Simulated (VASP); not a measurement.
Given:

```
CELL_PARAMETERS angstrom
      4.45019     0.00000     0.00000
     -2.22510     3.85398     0.00000
      0.00000     0.00000     7.60204
ATOMIC_POSITIONS crystal
  Ba 0.00000 0.00000 0.00000
  Cd 0.66667 0.33333 0.36946
  Cd 0.33333 0.66667 0.63054
  P  0.66667 0.33333 0.73440
  P  0.33333 0.66667 0.26560
```

The numbers are results of PBE GGA, VASP's PBE PAW potentials (set 64) (plane waves; VASP), not measurements. Numerical set-up: 400 eV cut-off, Gaussian smearing of 0.050 eV, potentials Ba_sv Cd P.

Unless said otherwise, spin-orbit coupling is left out, though it shifts the bands of the heavy elements here.

### Question
What does the run give for the band gap (along the path) with the smallest direct gap where there is one?

### Answer

band gap (along the path): 0.69 eV
smallest direct gap (along the path): 0.70 eV

The absolute energy has meaning only against runs of the same code, potentials and settings.

The structure comes from a computed database's BaCd2P2 entry (P-3m1); how it stands against other phases isn't given here. It was relaxed first.
